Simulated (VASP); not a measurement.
Computed with optB88-vdW, VASP's PBE PAW potentials (set 64) (plane waves; VASP).

VASP ran on this input.

INCAR:
```
AGGAC = 0.0
ALGO = Normal
EDIFF = 1E-6
EDIFFG = -0.02
ENCUT = 520
GGA = BO
IBRION = 2
ISIF = 3
ISMEAR = 0
LASPH = .TRUE.
LCHARG = .FALSE.
LMAXMIX = 4
LREAL = .FALSE.
LUSE_VDW = .TRUE.
LWAVE = .FALSE.
NELM = 100
NSW = 60
PARAM1 = 0.1833333333
PARAM2 = 0.22
PREC = Accurate
SIGMA = 0.05
SYSTEM = ZrS2
```

### POSCAR
```
ZrS2
1.0
  1.8399217282  -3.1868379377   0.0000000000
  1.8399217282   3.1868379377   0.0000000000
  0.0000000000   0.0000000000   5.8271646462
Zr S
1 2
Cartesian
  0.0000000000   0.0000000000   0.0000000000
  1.8399217282   1.0622814371   1.4550625745
  1.8399217282  -1.0622814371   4.3721020717
```

File KPOINTS:
```
K-points
0
Gamma
  6 6 4
0 0 0
```

POTCAR, in this order: Zr_sv S (PBE.64 set). Program: vasp_std.

What VASP printed:

File OUTCAR:
```
 ion  position               nearest neighbor table
   1  0.000  0.000  0.000-   2 2.58   3 2.58   3 2.58   2 2.58   3 2.58   2 2.58
   2  0.333  0.667  0.250-   1 2.58   1 2.58   1 2.58
   3  0.667  0.333  0.750-   1 2.58   1 2.58   1 2.58
  LATTYP: Found a hexagonal cell.
 ALAT       =     3.6798434759
 C/A-ratio  =     1.5835360075
 Subroutine PRICEL returns:
 Original cell was already a primitive cell.
 Subroutine GETGRP returns: Found 12 space group operations
The static configuration has the point symmetry D_3d.
The dynamic configuration has the point symmetry D_3d.
 Subroutine INISYM returns: Found 12 space group operations
 Subroutine IBZKPT returns following result:
 Found     24 irreducible k-points:

 Following reciprocal coordinates:
            Coordinates               Weight
  0.000000  0.000000  0.000000      1.000000
  0.166667 -0.000000  0.000000      6.000000
  0.333333 -0.000000  0.000000      6.000000
  0.500000 -0.000000  0.000000      3.000000
  0.166667  0.166667  0.000000      6.000000
  0.333333  0.166667  0.000000     12.000000
  0.333333  0.333333  0.000000      2.000000
  0.000000  0.000000  0.250000      2.000000
  0.166667 -0.000000  0.250000      6.000000
 -0.000000  0.166667  0.250000      6.000000
  0.333333 -0.000000  0.250000      6.000000
 -0.000000  0.333333  0.250000      6.000000
  0.500000 -0.000000  0.250000      6.000000
  0.166667  0.166667  0.250000     12.000000
  0.333333  0.166667  0.250000     12.000000
 -0.166667  0.500000  0.250000     12.000000
  0.333333  0.333333  0.250000      4.000000
  0.000000  0.000000  0.500000      1.000000
  0.166667 -0.000000  0.500000      6.000000
  0.333333 -0.000000  0.500000      6.000000
  0.500000 -0.000000  0.500000      3.000000
  0.166667  0.166667  0.500000      6.000000
  0.333333  0.166667  0.500000     12.000000
  0.333333  0.333333  0.500000      2.000000
   k-points           NKPTS =     24   k-points in BZ     NKDIM =     24   number of bands    NBANDS=     16
   number of dos      NEDOS =    301   number of ions     NIONS =      3
   total plane-waves  NPLWV =  37632
   dimension x,y,z NGX =    28 NGY =   28 NGZ =   48
   dimension x,y,z NGXF=    56 NGYF=   56 NGZF=   96
   ions per type =               1   2
   PREC   = accura    normal or accurate (medium, high low for compatibility)
   ISTART =      0    job   : 0-new  1-cont  2-samecut
   ICHARG =      2    charge: 1-file 2-atom 10-const
   ISPIN  =      1    spin polarized calculation?
   LNONCOLLINEAR =      F non collinear calculations
   LSORBIT =      F    spin-orbit coupling
   INIWAV =      1    electr: 0-lowe 1-rand  2-diag
   ENCUT  =  520.0 eV  38.22 Ry    6.18 a.u.   6.84  6.84 10.83*2*pi/ulx,y,z
   NELM   =    100;   NELMIN=  2; NELMDL= -5     # of ELM steps
   EDIFF  = 0.1E-05   stopping-criterion for ELM
   LREAL  =      F    real-space projection
   NLSPLINE    = F    spline interpolate recip. space projectors
   LMAXMIX     =    4 max onsite mixed and CHGCAR
   VOSKOWN=      0    Vosko Wilk Nusair interpolation
   EDIFFG = -.2E-01   stopping-criterion for IOM
   NSW    =     60    number of steps for IOM
   NBLOCK =      1;   KBLOCK =     60    inner block; outer block
   IBRION =      2    ionic relax: 0-MD 1-quasi-New 2-CG
   NFREE  =      1    steps in history (QN), initial steepest desc. (CG)
   ISIF   =      3    stress and relaxation
   ISYM   =      2    0-nonsym 1-usesym 2-fastsym
   TEIN   =    0.0    initial temperature
   TEBEG  =    0.0;   TEEND  =   0.0 temperature during run
   SMASS  =  -3.00    Nose mass-parameter (am)
   PSTRESS=    0.0 pullay stress
   NELECT =      24.0000    total number of electrons
   EFERMI =   0.00;   METHOD = LEGACY
...
```

**OSZICAR**
```
       N       E                     dE             d eps       ncg     rms          rms(c)
DAV:   1     0.185465232592E+03    0.18547E+03   -0.12087E+04   768   0.138E+03
DAV:   2    -0.723747397239E+01   -0.19270E+03   -0.19111E+03  1008   0.319E+02
DAV:   3    -0.179620856466E+02   -0.10725E+02   -0.10713E+02  1384   0.697E+01
DAV:   4    -0.181166430460E+02   -0.15456E+00   -0.15453E+00  1032   0.860E+00
DAV:   5    -0.181219930992E+02   -0.53501E-02   -0.53499E-02  1272   0.115E+00    0.158E+01
DAV:   6    -0.158637027724E+02    0.22583E+01   -0.10062E+01   920   0.170E+01    0.801E+00
DAV:   7    -0.158219433255E+02    0.41759E-01   -0.62145E-01  1176   0.484E+00    0.403E+00
DAV:   8    -0.158281259149E+02   -0.61826E-02   -0.98574E-02  1040   0.216E+00    0.699E-01
DAV:   9    -0.158289278379E+02   -0.80192E-03   -0.12667E-02  1008   0.776E-01    0.482E-01
DAV:  10    -0.158292205832E+02   -0.29275E-03   -0.14069E-03  1088   0.296E-01    0.153E-01
DAV:  11    -0.158292048101E+02    0.15773E-04   -0.94333E-05  1000   0.696E-02    0.571E-02
DAV:  12    -0.158292238396E+02   -0.19030E-04   -0.39039E-05  1064   0.510E-02    0.211E-02
DAV:  13    -0.158292235606E+02    0.27902E-06   -0.10586E-06   784   0.613E-03
   1 F= -.15829224E+02 E0= -.15829224E+02  d E =-.158292E+02
```

**OUTCAR**
```
------------------------ aborting loop because EDIFF is reached ----------------------------------------
  FORCE on cell =-STRESS in cart. coord.  units (eV):
  Direction    XX          YY          ZZ          XY          YZ          ZX
  --------------------------------------------------------------------------------------
  Total        0.0059724      0.0059724      0.0515187     -0.0000000      0.0000000      0.0000000
  in kB        0.1400271      0.1400271      1.2078938     -0.0000000      0.0000000      0.0000000
  external PRESSURE =       0.4959827 kB  Pullay stress =       0.0000000 kB
  volume of cell :       68.34
      direct lattice vectors                 reciprocal lattice vectors
     1.839921728 -3.186837938  0.000000000     0.271750690 -0.156895333  0.000000000
     1.839921728  3.186837938  0.000000000     0.271750690  0.156895333  0.000000000
     0.000000000  0.000000000  5.827164646     0.000000000  0.000000000  0.171610047
 POSITION                                       TOTAL-FORCE (eV/Angst)
 -----------------------------------------------------------------------------------
      0.00000      0.00000      0.00000        -0.000000     -0.000000      0.000000
      1.83992      1.06228      1.45506        -0.000000      0.000000     -0.006289
      1.83992     -1.06228      4.37210         0.000000     -0.000000      0.006289
 -----------------------------------------------------------------------------------
    total drift:                                0.000000     -0.000000      0.000000
  FREE ENERGIE OF THE ION-ELECTRON SYSTEM (eV)
  ---------------------------------------------------
  free  energy   TOTEN  =       -15.8292235606 eV

  energy  without entropy=      -15.8292235606  energy(sigma->0) =      -15.82922356

 reached required accuracy - stopping structural energy minimisation
```
(Selected blocks of OUTCAR.)

OUTCAR:
```
 val. band max:        4.6105112518   @ k =   0.0000   0.0000   0.0000

 cond. band min:       5.4258874178   @ k =   0.5000  -0.0000   0.5000


 Fermi energy:         4.8657681923

 k-point     1 :       0.0000    0.0000    0.0000
  band No.  band energies     occupation
      1     -44.6262      2.00000
      2     -22.6635      2.00000
      3     -22.5262      2.00000
      4     -22.5262      2.00000
      5      -8.1485      2.00000
      6      -6.6675      2.00000
      7       0.1230      2.00000
      8       1.7508      2.00000
      9       1.7508      2.00000
     10       4.4044      2.00000
     11       4.4044      2.00000
     12       4.6105      2.00000
     13       6.0506      0.00000
     14       6.0507      0.00000
     15       6.8022      0.00000
     16       9.2902      0.00000

 k-point     2 :       0.1667   -0.0000    0.0000
  band No.  band energies     occupation
      1     -44.6218      2.00000
      2     -22.6503      2.00000
      3     -22.5885      2.00000
      4     -22.5397      2.00000
      5      -7.8830      2.00000
      6      -6.7372      2.00000
      7       0.4954      2.00000
      8       1.5665      2.00000
      9       1.9035      2.00000
     10       2.9842      2.00000
     11       3.8153      2.00000
     12       4.4676      2.00000
     13       6.0858      0.00000
     14       6.7295      0.00000
     15       7.0990      0.00000
     16       9.0435      0.00000

 k-point     3 :       0.3333   -0.0000    0.0000
  band No.  band energies     occupation
      1     -44.6130      2.00000
      2     -22.7112      2.00000
      3     -22.6226      2.00000
      4     -22.5665      2.00000
      5      -7.3236      2.00000
      6      -6.8409      2.00000
      7       0.9099      2.00000
      8       1.4449      2.00000
      9       1.7836      2.00000
     10       2.0870      2.00000
     11       3.3124      2.00000
     12       3.4740      2.00000
     13       5.7573      0.00000
...
```

The compound is ZrS2 in the 1T layered structure. It was relaxed first. The start is the result of an earlier pass.
